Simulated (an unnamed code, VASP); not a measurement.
## C ((11,0) graphene nanotube bundle): VASP beside the unnamed code

Wanted: the spread between two codes on one cell, functional and k mesh. The cell is taken from a series of runs on this material, whose earlier steps may have relaxed, scaled, displaced or heated it; both programs get it as it stands.

Calculated with the unnamed code; plane waves, with VASP 6.6.1 beside it; PBE with D3(BJ).

## (1) The starting structure

The cell holds 176 atoms: 176 C. Cell: a = 11.913 Å, b = 11.913 Å, c = 17.043 Å, α = 90.0°, β = 90.0°, γ = 120.0°. It derives from C (graphene). As first built, before any earlier steps moved the atoms or strained the cell (in the runner's words): graphene sheet (a = 2.46 A) rolled into an (11,0) tube of diameter 8.61 A, 4 periods, hexagonal bundle with 3.3 A between walls; then minimised and run for 3 ps at 600 K (NVT) with a classical potential, last frame taken. The structure's axis is c.

## (2) VASP: single point, PBE with D3(BJ)

With cell and atoms fixed, the geometry can't cause a difference; cores, projectors, grids and the points listed under the comparison can.

Lines of VASP's logs that name or quote its potential files are left out.

INCAR

```
SYSTEM = C
PREC = Accurate
ENCUT = 600
EDIFF = 1E-06
NELM = 120
ISMEAR = -1
SIGMA = 0.05
LREAL = Auto
ALGO = Normal
GGA = PE
IVDW = 12
NBANDS = 475
LORBIT = 11
LWAVE = .FALSE.
LCHARG = .FALSE.
ISIF = 2
LASPH = .TRUE.
GGA_COMPAT = .FALSE.
EFERMI = MIDGAP
```

POSCAR

```
C
1.0
   11.9134700000      0.0000000000      0.0000000000
   -5.9567300000     10.3173600000      0.0000000000
    0.0000000000      0.0000000000     17.0433800000
C
176
Direct
    0.2325300000      0.8022000000      0.0790200000
    0.2944800000      0.9207400000      0.0415900000
    0.3486000000      0.0359600000      0.0782700000
    0.3940600000      0.1531800000      0.0405600000
    0.3180700000      0.9248100000      0.2060400000
    0.3632800000      0.0407100000      0.1608500000
    0.4012400000      0.2629700000      0.0828700000
    0.3703300000      0.3448000000      0.0425400000
    0.3964700000      0.1513500000      0.2051400000
    0.4194800000      0.2699600000      0.1659100000
    0.3056200000      0.3948200000      0.0863100000
    0.2154700000      0.4087800000      0.0437100000
    0.3921300000      0.3568900000      0.2062600000
    0.3084500000      0.3944500000      0.1668400000
    0.1098000000      0.3969000000      0.0818000000
    0.9886700000      0.3511100000      0.0406800000
    0.2236000000      0.4233100000      0.2083400000
    0.1136100000      0.4068100000      0.1627800000
    0.8777700000      0.2763200000      0.0869200000
    0.7609100000      0.1939500000      0.0446200000
    0.9946800000      0.3492900000      0.2075500000
    0.8763900000      0.2690300000      0.1709100000
    0.6776400000      0.0738600000      0.0818500000
    0.6072400000      0.9537700000      0.0421900000
    0.7648700000      0.1806600000      0.2121200000
    0.6671800000      0.0697400000      0.1662000000
    0.5780000000      0.8355000000      0.0848900000
    0.6004500000      0.7480200000      0.0419000000
    0.5925000000      0.9483400000      0.2071700000
    0.5753800000      0.8367600000      0.1712400000
[... 140 atom lines left out ...]
    0.0119400000      0.6217800000      0.8306700000
    0.1347700000      0.6976300000      0.7905200000
    0.8936500000      0.5822700000      0.9537400000
    0.0128900000      0.6149200000      0.9160500000
    0.1363000000      0.6904700000      0.9558000000
    0.2352100000      0.8125900000      0.9165700000
```

KPOINTS

```
Automatic mesh
0
Gamma
1 1 1
0 0 0
```

PAW data sets: C (PBE family, release 64).

On the command line:

```console
export OMP_NUM_THREADS=4
mpirun -np 1 vasp_gam
```

Numbers of over 12 decimals in the logs are rounded to 6 here.

The program printed:

```text
[banner, memory and clock lines left out]
running    1 mpi-ranks, on    1 nodes
[...]
Offloading initialized ...    1 GPUs detected
[...]
LDA part: xc-table for (Slater+PW92), standard interpolation
 POSCAR, INCAR and KPOINTS ok, starting setup
[...]
entering main loop
       N       E                     dE             d eps       ncg     rms          rms(c)
DAV:   1     0.663360441312E+04    0.66336E+04   -0.41712E+05   966   0.159E+03
DAV:   2    -0.921624508615E+03   -0.75552E+04   -0.71494E+04  1329   0.358E+02
DAV:   3    -0.167796737768E+04   -0.75634E+03   -0.74482E+03  1132   0.117E+02
DAV:   4    -0.170221557484E+04   -0.24248E+02   -0.24133E+02  1180   0.230E+01
[...]
DAV:  18    -0.158786740138E+04   -0.24250E-05   -0.17590E-06   748   0.274E-03    0.119E-03
DAV:  19    -0.158786740247E+04   -0.10847E-05   -0.38663E-07   708   0.105E-03    0.864E-04
DAV:  20    -0.158786740257E+04   -0.98087E-07   -0.81543E-08   700   0.631E-04
   1 F= -.16086786E+04 E0= -.16086737E+04  d E =-.984883E-02
```

Parts of OUTCAR (step 2):

```text
  FREE ENERGIE OF THE ION-ELECTRON SYSTEM (eV)
  ---------------------------------------------------
  free  energy   TOTEN  =     -1608.6786361039 eV

  energy  without entropy=    -1608.6687872789  energy(sigma->0) =    -1608.67371169
```

The run ends at a pressure of 4.78 GPa, with forces up to 5.5 eV/Å.

## (3) the unnamed code: single point, PBE with D3(BJ)

The unnamed code runs on its default PAW (the set named soft_2) files.

The same cell, functional, mesh and smearing now go to the unnamed code, which takes its cutoff from its data sets.

input.yaml

```yaml
crystal:
  lattice:
    - [11.91347, 0.0, 0.0]
    - [-5.95673, 10.31736, 0.0]
    - [0.0, 0.0, 17.04338]
  atoms:
    - { symbol: C, position: [0.23253, 0.8022, 0.07902] }
    - { symbol: C, position: [0.29448, 0.92074, 0.04159] }
    - { symbol: C, position: [0.3486, 0.03596, 0.07827] }
    - { symbol: C, position: [0.39406, 0.15318, 0.04056] }
    - { symbol: C, position: [0.31807, 0.92481, 0.20604] }
    - { symbol: C, position: [0.36328, 0.04071, 0.16085] }
    - { symbol: C, position: [0.40124, 0.26297, 0.08287] }
    - { symbol: C, position: [0.37033, 0.3448, 0.04254] }
    - { symbol: C, position: [0.39647, 0.15135, 0.20514] }
    - { symbol: C, position: [0.41948, 0.26996, 0.16591] }
    - { symbol: C, position: [0.30562, 0.39482, 0.08631] }
    - { symbol: C, position: [0.21547, 0.40878, 0.04371] }
    - { symbol: C, position: [0.39213, 0.35689, 0.20626] }
    - { symbol: C, position: [0.30845, 0.39445, 0.16684] }
    - { symbol: C, position: [0.1098, 0.3969, 0.0818] }
    - { symbol: C, position: [0.98867, 0.35111, 0.04068] }
    - { symbol: C, position: [0.2236, 0.42331, 0.20834] }
    - { symbol: C, position: [0.11361, 0.40681, 0.16278] }
    - { symbol: C, position: [0.87777, 0.27632, 0.08692] }
    - { symbol: C, position: [0.76091, 0.19395, 0.04462] }
    - { symbol: C, position: [0.99468, 0.34929, 0.20755] }
    - { symbol: C, position: [0.87639, 0.26903, 0.17091] }
    - { symbol: C, position: [0.67764, 0.07386, 0.08185] }
    - { symbol: C, position: [0.60724, 0.95377, 0.04219] }
    - { symbol: C, position: [0.76487, 0.18066, 0.21212] }
    - { symbol: C, position: [0.66718, 0.06974, 0.1662] }
    - { symbol: C, position: [0.578, 0.8355, 0.08489] }
    - { symbol: C, position: [0.60045, 0.74802, 0.0419] }
    - { symbol: C, position: [0.5925, 0.94834, 0.20717] }
    - { symbol: C, position: [0.57538, 0.83676, 0.17124] }
[... 140 atom lines left out ...]
    - { symbol: C, position: [0.01194, 0.62178, 0.83067] }
    - { symbol: C, position: [0.13477, 0.69763, 0.79052] }
    - { symbol: C, position: [0.89365, 0.58227, 0.95374] }
    - { symbol: C, position: [0.01289, 0.61492, 0.91605] }
    - { symbol: C, position: [0.1363, 0.69047, 0.9558] }
    - { symbol: C, position: [0.23521, 0.81259, 0.91657] }
kpoints:
  mp_grid: { grid: [1, 1, 1] }
hamiltonian:
  xc: pbe
  dispersion: d3bj
scf:
  occupations: { method: fermi_dirac, width: 0.05 }
output:
  forces: true
  stress: true
  populations: true
  dos:
    method: { smearing: { sigma: 0.15 } }
    de: 0.1
    projected: { site_lists: { C: [C] } }
  eigenvalues: true
  write_density: true
  write_potential: true
  volumetric_format: npy
```

On the command line:

```console
dft run input.yaml --threads 4 --pin off --max-ram 8192MiB --backend cpu --events-out ev --progress --plain --runs-dir out
```

The program printed:

```text
Engine: dft, x86_64-unknown-linux-gnu
Pseudopotentials: kind: paw
Pseudopotential: C, paw, valence charge 4, recommended cutoff 420 eV (normal), C.paw
Functional definition: PBE
  parameter kappa = 0.804
  parameter beta = 0.066725
  exchange = pbe_x(kappa = kappa, mu = beta*pi^2/3)
  correlation = pbe_c(beta = beta)
Crystal: 176 atoms, lattice volume = 2094.897 Å³
Basis set: ecut = 420 eV, 41001 PW (Γ), exchange–correlation on 160×160×240 points (8 copies of the dense FFT grid, shifted against one another)
Bands: 528, of which v1, the nominal top of the filled ones, is band 352 counted from 1 (351 counted from 0)
Symmetry: 1 space group operations
Space group: P1 (ITA 1), of the structure as read, at distance tolerance 1.3e-4 Å
k-points: 1
Non-local potential: C, projectors of the file, l = 0: 2, l = 1: 2, l = 2: 1
PAW form: soft (Blöchl's): semilocal exchange-correlation on the pseudo side does not see the compensation charge
PAW one-centre angular grid: C, 110 points (default); XC on 64 Gauss nodes
Initial density: superposition of atomic densities (neutral atoms: chi_scale 0, normalization atom), corrected by the library's trained network
Initial wavefunctions: pseudopotential atomic-orbital guess
Functional: x = pbe(κ = 0.804, μ = 0.219515), c = pbe(β = 0.066725)
SCF iter   1: F=—  HF=-44150.474623 eV  |F-HF|=—  |Δ(HF+E_count)|=         —  Δρ=4.27e-3  dr2=4.51e-1  ethr=1.77e-3  ⟨swp⟩=7.0  Hψ=2374  notcnv=0  defer=147
preconditioner: auto → Resta (q_TF=auto, 2.275 Å⁻¹)  ε∞=3.0  [insulator: Δε(μ)=0.502 eV  Ē_g=15.051 eV  σ=0.050 eV  W_gap=0.99  n_scr=426 (ndim 8)  ℏωp=21.5 eV  f_vac=0.270  D(μ)=0.62/eV (n_scr^D=0)  ε∞_Penn≈3.0  vacuum switching on, ρ_ref=1.6e-2 e/Å³]
SCF iter   2: F=—  HF=-44150.529078 eV  |F-HF|=—  |Δ(HF+E_count)|=   5.45e-2  Δρ=2.21e-3  dr2=1.18e-1  ethr=6.40e-5  ⟨swp⟩=2.0  Hψ=832  notcnv=0  defer=150
SCF iter   3: F=—  HF=-44150.559100 eV  |F-HF|=—  |Δ(HF+E_count)|=   3.00e-2  Δρ=1.16e-3  dr2=9.02e-2  ethr=1.68e-5  ⟨swp⟩=2.0  Hψ=605  notcnv=0  defer=150
SCF iter   4: F=—  HF=-44150.565662 eV  |F-HF|=—  |Δ(HF+E_count)|=   6.56e-3  Δρ=4.37e-4  dr2=1.18e-2  ethr=1.28e-5  ⟨swp⟩=2.0  Hψ=498  notcnv=0  defer=150
SCF iter   5: F=—  HF=-44150.568787 eV  |F-HF|=—  |Δ(HF+E_count)|=   3.12e-3  Δρ=1.82e-4  dr2=1.49e-3  ethr=1.68e-6  ⟨swp⟩=2.0  Hψ=589  notcnv=0  defer=150
SCF iter   6: F=—  HF=-44150.569045 eV  |F-HF|=—  |Δ(HF+E_count)|=   2.58e-4  Δρ=8.22e-5  dr2=1.90e-4  ethr=2.11e-7  ⟨swp⟩=2.0  Hψ=563  notcnv=0  defer=150
SCF iter   7: F=—  HF=-44150.569149 eV  |F-HF|=—  |Δ(HF+E_count)|=   1.05e-4  Δρ=3.27e-5  dr2=5.79e-5  ethr=2.69e-8  ⟨swp⟩=2.0  Hψ=644  notcnv=0  defer=150
SCF iter   8: F=—  HF=-44150.571053 eV  |F-HF|=—  |Δ(HF+E_count)|=   1.90e-3  Δρ=1.60e-5  dr2=3.30e-5  ethr=8.22e-9  ⟨swp⟩=2.0  Hψ=602  notcnv=0  defer=155
SCF iter   9: F=—  HF=-44150.571052 eV  |F-HF|=—  |Δ(HF+E_count)|=   9.31e-7  Δρ=6.73e-6  dr2=1.29e-6  ethr=4.69e-9  ⟨swp⟩=2.0  Hψ=408  notcnv=0  defer=155
SCF iter  10: F=—  HF=-44150.571052 eV  |F-HF|=—  |Δ(HF+E_count)|=   7.84e-7  Δρ=2.92e-6  dr2=2.12e-7  ethr=1.84e-10  ⟨swp⟩=2.0  Hψ=588  notcnv=0  defer=155
SCF iter  11: F=-44150.571053 eV  HF=-44150.571053 eV  |F-HF|=1.66e-9  |Δ(HF+E_count)|=   1.23e-7  Δρ=1.16e-6  dr2=3.21e-8  ethr=1.42e-11  ⟨swp⟩=33.0  Hψ=5630  notcnv=0
SCF 1 converged in 11 iterations: F = -44150.571053 eV  dr2 = 3.21e-8
  greatest PAW one-centre occupation: 0.704 electrons in one spin orbital (limit 2), on the C atom at site 1 (counted from 0), in its partial waves of l = 0
[...]
--- Löwdin populations: 176 sites ---
  site symbol       q [e]
     0      C      3.9611
     1      C      3.9509
     2      C      3.9606
     3      C      3.9503
     4      C      3.9683
     5      C      3.9601
     6      C      3.9499
     7      C      3.9583
     8      C      3.9594
     9      C      3.9671
    10      C      3.9570
    11      C      3.9511
    12      C      3.9739
    13      C      3.9573
    14      C      3.9578
    15      C      3.9665
    16      C      3.9605
    17      C      3.9678
    18      C      3.9487
    19      C      3.9727
    20      C      3.9604
    21      C      3.9618
    22      C      3.9574
    23      C      3.9675
[...]
168      C      3.9695
   169      C      3.9529
   170      C      3.9589
   171      C      3.9729
   172      C      3.9741
   173      C      3.9621
   174      C      3.9830
   175      C      3.9584
  spilling = 0.009981 (of n_electrons = 704.000000)
```

The job ended after 24 s (4 threads of Intel Xeon 6975P-C (Granite Rapids), shared host; peak memory 3.1 GiB).

## (4) Side by side

Known differences besides the potentials themselves: the cutoff is 420 eV in the unnamed code and 600 eV in VASP (PREC = Accurate, projectors in real space). Total energies have different zeros and are not compared.

Both answers:

```csv
quantity,unnamed code,VASP,difference
pressure (GPa),4.77,4.78,-0.01
gap on the k mesh (eV),0.502,0.501,+0.001
```

Forces on 10 of the 176 atoms, those with the largest forces and the largest differences (eV/Å; atoms numbered as in POSCAR):

```csv
atom,"unnamed code x, y, z","VASP x, y, z"
C30,"-1.927, 1.403, -4.937","-1.936, 1.393, -4.946"
C49,"1.597, 2.406, 3.592","1.606, 2.413, 3.608"
C66,"-3.419, -1.203, -3.364","-3.422, -1.203, -3.365"
C78,"-4.850, 1.040, -0.045","-4.866, 1.046, -0.043"
C80,"-1.628, -1.495, 4.536","-1.632, -1.502, 4.534"
C113,"-2.566, -2.782, -2.675","-2.577, -2.786, -2.670"
C114,"-0.804, -0.546, -1.516","-0.810, -0.527, -1.539"
C117,"1.488, -1.454, 0.766","1.476, -1.481, 0.767"
C137,"1.428, -0.722, -4.909","1.429, -0.723, -4.919"
C138,"-0.523, -2.533, -3.771","-0.508, -2.541, -3.797"
```

The forces differ by 9.2 meV/Å r.m.s., which is 0.6 % of the r.m.s. force of 1.519 eV/Å (both taken over all components). A gap on the mesh is an upper bound, since the band edges may lie between its points. Where the cell holds vacuum, a pressure given here is an average over it and none of the material.

## (5) Summary of results

```json
{"r.m.s. force difference (single point, PBE with D3(BJ))": "0.61 % of the r.m.s. force"}
```

The r.m.s. force difference is 0.61 % of the r.m.s. force (single point, PBE with D3(BJ)), within the 3 % picked in this series as the mark of a large difference. How closely two codes agree says nothing of how well the functional describes the real material.

[Lines on the potential files, build, host, timing and source positions are cut from VASP's logs without a mark.]

[Logs are printed without paths, hosts, clocks, repeated set-up lines and the standing remarks that a program may print on its own settings, such as how far it seeks lower states.]

[Hosts, paths, dates, database ids (printed as entryN), source tags and the programs' standing remarks are cut or masked in the printed files.]

[VASP runs that did not converge can be left out without a line of their own.]
